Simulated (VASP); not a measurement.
Write the native input for VASP 6.6.1 that does the following.

```
Task                   : single point
Functional             : PBE
Potentials or basis    : VASP PAW PBE potentials, release 64 (N, W_sv)
Cutoff                 : 520 eV
k mesh                 : 4 × 4 × 4
Occupations            : fermi-dirac, width 0.05 eV
Spin                   : no spin polarisation
Dipole correction      : no
Further INCAR settings : ALGO = Normal; EDIFF = 1e-06; NBANDS = 40
```

The structure of W3N4 lies in POSCAR:

```
W3N4
1.0
    4.0295070000      0.0235170000      0.0617990000
    0.0235170000      4.0899190000      0.0671270000
    0.0617990000      0.0671270000      4.1174950000
N W
4 3
Direct
    0.5477519416      0.4740884952      0.5531898252
    0.4917249923      0.0134783028      0.9722605927
   -0.0148054148      0.5323668832      0.9934117147
    1.0035072296      0.0260254729      0.4815863152
    0.4452772445      0.5067747520      0.0601207877
    0.0308329391      0.5207017552      0.4849449504
    0.5164068351      0.9607526891      0.4695872438
```

The cell was built by a generator and needn't be a form met in nature.

These files were run (other wordings do the same):

INCAR

```
PREC = Accurate ; ENCUT = 520
EDIFF = 1E-6 ; ISMEAR = -1
SIGMA = 0.05 ; LREAL = False
LASPH = True ; NELM = 60
ALGO = Normal ; ISIF = 2
LWAVE = False ; LCHARG = False
GGA = PE ; NBANDS = 40
```

KPOINTS

```
Automatic mesh
0
Gamma
  4 4 4
```

Potentials or basis: VASP PAW PBE potentials, release 64 (N, W_sv).

Run with:

```console
$ cat potpaw_PBE.64/N/POTCAR potpaw_PBE.64/W_sv/POTCAR > POTCAR
$ mpirun -np 1 vasp_std > vasp.out
```

It gave:

```json
{"Pressure": "52.2 GPa", "Largest force": "6.604 eV/Å", "Band gap on the k mesh": "none (metal or under the smearing width)"}
```

Caveat: the k mesh is coarse (spacing up to 0.39 Å⁻¹), so the values aren't converged; the pressure on the cell as given is tens of GPa; forces of over 1 eV/Å show positions far from the minimum, so gaps and moduli don't describe the material at rest.

Run time: 72 s on 1 thread of Intel(R) Xeon(R) Platinum 8488C (Sapphire Rapids), on a shared host, peak memory 0.21 GiB.
